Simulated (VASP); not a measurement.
Given:

```
CELL_PARAMETERS angstrom
     -2.83621     2.83621     2.83621
      2.83621    -2.83621     2.83621
      2.83621     2.83621    -2.83621
ATOMIC_POSITIONS crystal
  Rb 0.00000 0.00000 0.00000
```

These are PBE GGA, VASP's PBE PAW potentials (set 64) (plane waves; VASP) values and carry that method's errors. Run with 500 eV cut-off, 9×9×9 Γ-centred mesh, first-order Methfessel-Paxton smearing of 0.10 eV, potentials Rb_sv.

Energy and stress use the plane-wave basis of the starting cell.

### Question
The ions, cell shape and volume at an external pressure of 5.0 GPa are relaxed. Which structure does the run end with?

### Answer

```
CELL_PARAMETERS angstrom
     -2.31738     2.31738     2.31738
      2.31738    -2.31738     2.31738
      2.31738     2.31738    -2.31738
ATOMIC_POSITIONS crystal
  Rb 0.00000 0.00000 0.00000
```
Space group Im-3m (229), at a tolerance of 0.03 Å.

### Question
How do energy and volume change from the first to the last step?

### Answer
The energy (σ→0) changes by +407.5 meV/atom and the volume by -45.5 %, in 4 ionic steps.

```csv
step,E(σ→0) (eV),max force (eV/Å),pressure (GPa),volume (Å³)
1,-0.9384,0.000,-0.01,91.26
2,-0.7388,0.000,2.79,58.51
3,-0.5900,0.000,4.40,51.80
4,-0.5309,0.000,5.00,49.78
```

The compound is Rb in the bcc structure. This run relaxes it under an external pressure of 5 GPa. Symmetry was kept, so distortions that lower it aren't found.
